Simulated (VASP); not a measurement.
Level of theory: PBE GGA, VASP's PBE PAW potentials (set 64) (plane waves; VASP).

Input for VASP

### KPOINTS
```
Regular mesh
0
gamma
  2 3 3
0 0 0
```

INCAR:
```
SYSTEM = GeSe
PREC = Accurate
ENCUT = 300
EDIFF = 1E-6
NELM = 100
ALGO = Normal
LREAL = .FALSE.
LASPH = .TRUE.
ISMEAR = 0
SIGMA = 0.05
GGA = PE
LMAXMIX = 4
LWAVE = .FALSE.
LCHARG = .FALSE.
ISIF = 3
IBRION = 2
NSW = 50
EDIFFG = -0.01
```

POSCAR:
```
GeSe
1
   10.7464240000     0.0000000000     0.0000000000
    0.0000000000     3.8238200000     0.0000000000
    0.0000000000     0.0000000000     4.3700800000
Ge Se
4 4
Direct
  0.1210000000   0.2500000000   0.1110000000
  0.8790000000   0.7500000000   0.8890000000
  0.3790000000   0.7500000000   0.6110000000
  0.6210000000   0.2500000000   0.3890000000
  0.8540000000   0.2500000000   0.5000000000
  0.1460000000   0.7500000000   0.5000000000
  0.6460000000   0.7500000000   0.0000000000
  0.3540000000   0.2500000000   0.0000000000
```

POTCAR, in this order: Ge_d Se (PBE.64 set). Program: vasp_std.

The resulting files:

**OUTCAR**
```
 ion  position               nearest neighbor table
   1  0.121  0.250  0.111-   8 2.55   6 2.57   6 2.57
   2  0.879  0.750  0.889-   7 2.55   5 2.57   5 2.57
   3  0.379  0.750  0.611-   6 2.55   8 2.57   8 2.57
   4  0.621  0.250  0.389-   5 2.55   7 2.57   7 2.57
   5  0.854  0.250  0.500-   4 2.55   2 2.57   2 2.57
   6  0.146  0.750  0.500-   3 2.55   1 2.57   1 2.57
   7  0.646  0.750  0.000-   2 2.55   4 2.57   4 2.57
   8  0.354  0.250  0.000-   1 2.55   3 2.57   3 2.57
  LATTYP: Found a simple orthorhombic cell.
 ALAT       =     3.8238200000
 B/A-ratio  =     1.1428571429
 C/A-ratio  =     2.8103896104
 Subroutine PRICEL returns:
 Original cell was already a primitive cell.
 Subroutine GETGRP returns: Found  8 space group operations
The static configuration has the point symmetry S_2 .
 The point group associated with its full space group is D_2h.
The dynamic configuration has the point symmetry S_2 .
 Subroutine INISYM returns: Found  8 space group operations
 Subroutine IBZKPT returns following result:
 Found      8 irreducible k-points:

 Following reciprocal coordinates:
            Coordinates               Weight
...
```

### OSZICAR
```
...
DAV:   2    -0.337971942671E+02   -0.18664E-03   -0.28819E-03   888   0.379E-01    0.440E-02
DAV:   3    -0.337971689674E+02    0.25300E-04   -0.11337E-04  1080   0.677E-02    0.268E-02
DAV:   4    -0.337971535940E+02    0.15373E-04   -0.26432E-05   736   0.485E-02    0.356E-03
DAV:   5    -0.337971548335E+02   -0.12396E-05   -0.13607E-05   816   0.254E-02    0.292E-03
DAV:   6    -0.337971548402E+02   -0.66539E-08   -0.28855E-07   408   0.420E-03
  40 F= -.33797155E+02 E0= -.33797155E+02  d E =-.241106E-03
       N       E                     dE             d eps       ncg     rms          rms(c)
DAV:   1    -0.337964334573E+02    0.72138E-03   -0.10511E+00   832   0.512E+00    0.246E-01
DAV:   2    -0.337981238641E+02   -0.16904E-02   -0.26069E-02   896   0.110E+00    0.132E-01
DAV:   3    -0.337978886265E+02    0.23524E-03   -0.94741E-04  1080   0.201E-01    0.806E-02
DAV:   4    -0.337977522091E+02    0.13642E-03   -0.26672E-04  1064   0.141E-01    0.104E-02
DAV:   5    -0.337977611665E+02   -0.89575E-05   -0.97814E-05   848   0.712E-02    0.792E-03
DAV:   6    -0.337977611644E+02    0.21446E-08   -0.22683E-06   608   0.114E-02
  41 F= -.33797761E+02 E0= -.33797761E+02  d E =-.847430E-03
       N       E                     dE             d eps       ncg     rms          rms(c)
DAV:   1    -0.337932695786E+02    0.44916E-02   -0.42056E+00   840   0.103E+01    0.493E-01
DAV:   2    -0.338000416248E+02   -0.67720E-02   -0.10420E-01   888   0.211E+00    0.263E-01
DAV:   3    -0.337990552319E+02    0.98639E-03   -0.35248E-03  1048   0.393E-01    0.160E-01
DAV:   4    -0.337985185312E+02    0.53670E-03   -0.10692E-03  1112   0.269E-01    0.206E-02
DAV:   5    -0.337985517325E+02   -0.33201E-04   -0.35718E-04   840   0.134E-01    0.155E-02
DAV:   6    -0.337985519104E+02   -0.17791E-06   -0.99921E-06  1000   0.216E-02
  42 F= -.33798552E+02 E0= -.33798552E+02  d E =-.163818E-02
       N       E                     dE             d eps       ncg     rms          rms(c)
DAV:   1    -0.337755432466E+02    0.23008E-01   -0.16855E+01   840   0.208E+01    0.100E+00
DAV:   2    -0.338047570918E+02   -0.29214E-01   -0.43940E-01   880   0.418E+00    0.526E-01
DAV:   3    -0.338007834660E+02    0.39736E-02   -0.14003E-02   960   0.819E-01    0.320E-01
DAV:   4    -0.337986178264E+02    0.21656E-02   -0.42779E-03  1112   0.512E-01    0.424E-02
DAV:   5    -0.337987441806E+02   -0.12635E-03   -0.13568E-03   848   0.263E-01    0.317E-02
DAV:   6    -0.337987435339E+02    0.64673E-06   -0.40964E-05  1024   0.498E-02    0.201E-02
DAV:   7    -0.337987452499E+02   -0.17160E-05   -0.90537E-06   808   0.169E-02    0.251E-03
DAV:   8    -0.337987452544E+02   -0.44747E-08   -0.13728E-06   472   0.111E-02
  43 F= -.33798745E+02 E0= -.33798745E+02  d E =-.183152E-02
       N       E                     dE             d eps       ncg     rms          rms(c)
DAV:   1    -0.337947256322E+02    0.40196E-02   -0.31961E+00   832   0.898E+00    0.427E-01
DAV:   2    -0.337999595219E+02   -0.52339E-02   -0.80554E-02   888   0.196E+00    0.232E-01
DAV:   3    -0.337992609634E+02    0.69856E-03   -0.29178E-03  1048   0.357E-01    0.142E-01
DAV:   4    -0.337988398023E+02    0.42116E-03   -0.81753E-04  1120   0.259E-01    0.179E-02
DAV:   5    -0.337988714642E+02   -0.31662E-04   -0.33674E-04   840   0.141E-01    0.138E-02
DAV:   6    -0.337988708350E+02    0.62924E-06   -0.90239E-06   976   0.207E-02
  44 F= -.33798871E+02 E0= -.33798871E+02  d E =-.195710E-02
       N       E                     dE             d eps       ncg     rms          rms(c)
DAV:   1    -0.337991864502E+02   -0.31499E-03   -0.30018E-01   832   0.285E+00    0.186E-01
DAV:   2    -0.337995429059E+02   -0.35646E-03   -0.97071E-03   880   0.650E-01    0.965E-02
DAV:   3    -0.337993778924E+02    0.16501E-03   -0.40802E-04  1040   0.137E-01    0.520E-02
DAV:   4    -0.337993124531E+02    0.65439E-04   -0.10126E-04   944   0.727E-02    0.109E-02
DAV:   5    -0.337993132001E+02   -0.74698E-06   -0.38948E-05   872   0.474E-02    0.502E-03
DAV:   6    -0.337993131841E+02    0.15980E-07   -0.11616E-06   448   0.871E-03
  45 F= -.33799313E+02 E0= -.33799313E+02  d E =-.442349E-03
       N       E                     dE             d eps       ncg     rms          rms(c)
DAV:   1    -0.337995063791E+02   -0.19318E-03   -0.23851E-01   832   0.254E+00    0.166E-01
DAV:   2    -0.337997944936E+02   -0.28811E-03   -0.77333E-03   880   0.579E-01    0.859E-02
DAV:   3    -0.337996646000E+02    0.12989E-03   -0.32378E-04  1024   0.121E-01    0.466E-02
DAV:   4    -0.337996121332E+02    0.52467E-04   -0.80695E-05   952   0.653E-02    0.981E-03
DAV:   5    -0.337996126941E+02   -0.56088E-06   -0.31379E-05   880   0.424E-02    0.453E-03
DAV:   6    -0.337996126770E+02    0.17102E-07   -0.92612E-07   416   0.794E-03
  46 F= -.33799613E+02 E0= -.33799613E+02  d E =-.741842E-03
       N       E                     dE             d eps       ncg     rms          rms(c)
DAV:   1    -0.337994531557E+02    0.15954E-03   -0.95481E-01   832   0.511E+00    0.333E-01
DAV:   2    -0.338006348710E+02   -0.11817E-02   -0.31334E-02   880   0.116E+00    0.172E-01
DAV:   3    -0.338001206936E+02    0.51418E-03   -0.12727E-03  1016   0.241E-01    0.933E-02
DAV:   4    -0.337999140783E+02    0.20662E-03   -0.32608E-04   944   0.132E-01    0.193E-02
DAV:   5    -0.337999186690E+02   -0.45907E-05   -0.12974E-04   864   0.890E-02    0.896E-03
DAV:   6    -0.337999187722E+02   -0.10329E-06   -0.45516E-06   800   0.156E-02
  47 F= -.33799919E+02 E0= -.33799919E+02  d E =-.104794E-02
       N       E                     dE             d eps       ncg     rms          rms(c)
DAV:   1    -0.337992960757E+02    0.62259E-03   -0.61493E-01   824   0.391E+00    0.201E-01
DAV:   2    -0.338007100054E+02   -0.14139E-02   -0.18458E-02   912   0.763E-01    0.968E-02
DAV:   3    -0.338006106935E+02    0.99312E-04   -0.50182E-04   952   0.152E-01    0.628E-02
DAV:   4    -0.338005445747E+02    0.66119E-04   -0.12700E-04  1016   0.945E-02    0.134E-02
DAV:   5    -0.338005478632E+02   -0.32886E-05   -0.44806E-05   856   0.474E-02    0.710E-03
DAV:   6    -0.338005479434E+02   -0.80156E-07   -0.14091E-06   512   0.103E-02
  48 F= -.33800548E+02 E0= -.33800548E+02  d E =-.629171E-03
       N       E                     dE             d eps       ncg     rms          rms(c)
DAV:   1    -0.337953073259E+02    0.52405E-02   -0.31572E+00   824   0.882E+00    0.454E-01
DAV:   2    -0.338026149022E+02   -0.73076E-02   -0.94923E-02   912   0.175E+00    0.222E-01
DAV:   3    -0.338020577264E+02    0.55718E-03   -0.25783E-03   960   0.363E-01    0.143E-01
DAV:   4    -0.338017163066E+02    0.34142E-03   -0.68136E-04  1016   0.212E-01    0.321E-02
DAV:   5    -0.338017314303E+02   -0.15124E-04   -0.23605E-04   856   0.109E-01    0.162E-02
DAV:   6    -0.338017314500E+02   -0.19669E-07   -0.82315E-06   920   0.204E-02
  49 F= -.33801731E+02 E0= -.33801731E+02  d E =-.181268E-02
       N       E                     dE             d eps       ncg     rms          rms(c)
DAV:   1    -0.337774062904E+02    0.24325E-01   -0.12583E+01   824   0.176E+01    0.917E-01
DAV:   2    -0.338070789539E+02   -0.29673E-01   -0.38262E-01   896   0.361E+00    0.454E-01
DAV:   3    -0.338045853320E+02    0.24936E-02   -0.11250E-02   952   0.835E-01    0.289E-01
DAV:   4    -0.338031987391E+02    0.13866E-02   -0.27463E-03   976   0.420E-01    0.736E-02
DAV:   5    -0.338032504009E+02   -0.51662E-04   -0.95434E-04   856   0.209E-01    0.334E-02
DAV:   6    -0.338032496897E+02    0.71120E-06   -0.38679E-05   944   0.473E-02    0.218E-02
DAV:   7    -0.338032509148E+02   -0.12251E-05   -0.12578E-05   864   0.224E-02    0.398E-03
DAV:   8    -0.338032504588E+02    0.45599E-06   -0.21533E-06   656   0.823E-03
  50 F= -.33803250E+02 E0= -.33803250E+02  d E =-.333169E-02
```

### OUTCAR
```
------------------------ aborting loop because EDIFF is reached ----------------------------------------
  FORCE on cell =-STRESS in cart. coord.  units (eV):
  Direction    XX          YY          ZZ          XY          YZ          ZX
  --------------------------------------------------------------------------------------
  Total        0.0184611     -0.0550996      0.0612407      0.0000000      0.0000000      0.0000000
  in kB        0.1592626     -0.4753408      0.5283198      0.0000000      0.0000000      0.0000000
  external PRESSURE =       0.0707472 kB  Pullay stress =       0.0000000 kB
  volume of cell :      185.72
      direct lattice vectors                 reciprocal lattice vectors
    11.332915320  0.000000000  0.000000000     0.088238549  0.000000000  0.000000000
     0.000000000  3.969838205  0.000000000     0.000000000  0.251899435  0.000000000
     0.000000000 -0.000000000  4.127997371     0.000000000 -0.000000000  0.242248216
  FREE ENERGIE OF THE ION-ELECTRON SYSTEM (eV)
  ---------------------------------------------------
  free  energy   TOTEN  =       -33.8032504588 eV

  energy  without entropy=      -33.8032504588  energy(sigma->0) =      -33.80325046
```
(Selected blocks of OUTCAR.)

File CONTCAR:
```
GeSe
   1.00000000000000
    11.3329153196013834    0.0000000000000000    0.0000000000000000
     0.0000000000000000    3.9698382049998404    0.0000000000000005
     0.0000000000000000   -0.0000000000000002    4.1279973712283642
  Ge              Se
     4     4
Direct
     0.1370616556456510    0.2500000000000000    0.1286034852985637
     0.8629383443543491    0.7500000000000000    0.8713965147014363
     0.3629383443543491    0.7500000000000000    0.6286034852985637
     0.6370616556456509    0.2500000000000000    0.3713965147014363
     0.8656885386223956    0.2500000000000000    0.4531101772043659
     0.1343114613776045    0.7500000000000000    0.5468898227956345
     0.6343114613776044    0.7500000000000000    0.9531101772043655
     0.3656885386223958    0.2500000000000000    0.0468898227956342
```

### stdout
```
...
       N       E                     dE             d eps       ncg     rms          rms(c)
DAV:   1    -0.337994531557E+02    0.15954E-03   -0.95481E-01   832   0.511E+00    0.333E-01
DAV:   2    -0.338006348710E+02   -0.11817E-02   -0.31334E-02   880   0.116E+00    0.172E-01
DAV:   3    -0.338001206936E+02    0.51418E-03   -0.12727E-03  1016   0.241E-01    0.933E-02
DAV:   4    -0.337999140783E+02    0.20662E-03   -0.32608E-04   944   0.132E-01    0.193E-02
DAV:   5    -0.337999186690E+02   -0.45907E-05   -0.12974E-04   864   0.890E-02    0.896E-03
DAV:   6    -0.337999187722E+02   -0.10329E-06   -0.45516E-06   800   0.156E-02
  47 F= -.33799919E+02 E0= -.33799919E+02  d E =-.104794E-02
 bond charge predicted
       N       E                     dE             d eps       ncg     rms          rms(c)
DAV:   1    -0.337992960757E+02    0.62259E-03   -0.61493E-01   824   0.391E+00    0.201E-01
DAV:   2    -0.338007100054E+02   -0.14139E-02   -0.18458E-02   912   0.763E-01    0.968E-02
DAV:   3    -0.338006106935E+02    0.99312E-04   -0.50182E-04   952   0.152E-01    0.628E-02
DAV:   4    -0.338005445747E+02    0.66119E-04   -0.12700E-04  1016   0.945E-02    0.134E-02
DAV:   5    -0.338005478632E+02   -0.32886E-05   -0.44806E-05   856   0.474E-02    0.710E-03
DAV:   6    -0.338005479434E+02   -0.80156E-07   -0.14091E-06   512   0.103E-02
  48 F= -.33800548E+02 E0= -.33800548E+02  d E =-.629171E-03
 trial-energy change:   -0.000629  1 .order   -0.000624   -0.000691   -0.000556
 bond charge predicted
       N       E                     dE             d eps       ncg     rms          rms(c)
DAV:   1    -0.337953073259E+02    0.52405E-02   -0.31572E+00   824   0.882E+00    0.454E-01
DAV:   2    -0.338026149022E+02   -0.73076E-02   -0.94923E-02   912   0.175E+00    0.222E-01
DAV:   3    -0.338020577264E+02    0.55718E-03   -0.25783E-03   960   0.363E-01    0.143E-01
DAV:   4    -0.338017163066E+02    0.34142E-03   -0.68136E-04  1016   0.212E-01    0.321E-02
DAV:   5    -0.338017314303E+02   -0.15124E-04   -0.23605E-04   856   0.109E-01    0.162E-02
DAV:   6    -0.338017314500E+02   -0.19669E-07   -0.82315E-06   920   0.204E-02
  49 F= -.33801731E+02 E0= -.33801731E+02  d E =-.181268E-02
 ZBRENT: increasing intervall
 bond charge predicted
       N       E                     dE             d eps       ncg     rms          rms(c)
DAV:   1    -0.337774062904E+02    0.24325E-01   -0.12583E+01   824   0.176E+01    0.917E-01
DAV:   2    -0.338070789539E+02   -0.29673E-01   -0.38262E-01   896   0.361E+00    0.454E-01
DAV:   3    -0.338045853320E+02    0.24936E-02   -0.11250E-02   952   0.835E-01    0.289E-01
DAV:   4    -0.338031987391E+02    0.13866E-02   -0.27463E-03   976   0.420E-01    0.736E-02
DAV:   5    -0.338032504009E+02   -0.51662E-04   -0.95434E-04   856   0.209E-01    0.334E-02
DAV:   6    -0.338032496897E+02    0.71120E-06   -0.38679E-05   944   0.473E-02    0.218E-02
DAV:   7    -0.338032509148E+02   -0.12251E-05   -0.12578E-05   864   0.224E-02    0.398E-03
DAV:   8    -0.338032504588E+02    0.45599E-06   -0.21533E-06   656   0.823E-03
  50 F= -.33803250E+02 E0= -.33803250E+02  d E =-.333169E-02
 ZBRENT: increasing intervall
```

The run did not converge; its last values are not results.

The run did not end as a converged relaxation. At this cut-off the stress carries a Pulay error, which pulls relaxed volumes low. Energy and stress use the plane-wave basis of the starting cell.

The structure comes from a measured GeSe entry (Pnma) of the Crystallography Open Database, whose conditions weren't checked. This run relaxes it. Symmetry was kept, so distortions that lower it aren't found. The k-mesh is coarse (spacing up to 0.53 per Å, 2π included), so the numbers may not be converged in it. The run is one of a series of settings (EDIFFG = -0.01, IBRION = 2, ISIF = 3, NSW = 50 against the base run), some of them coarse on purpose.
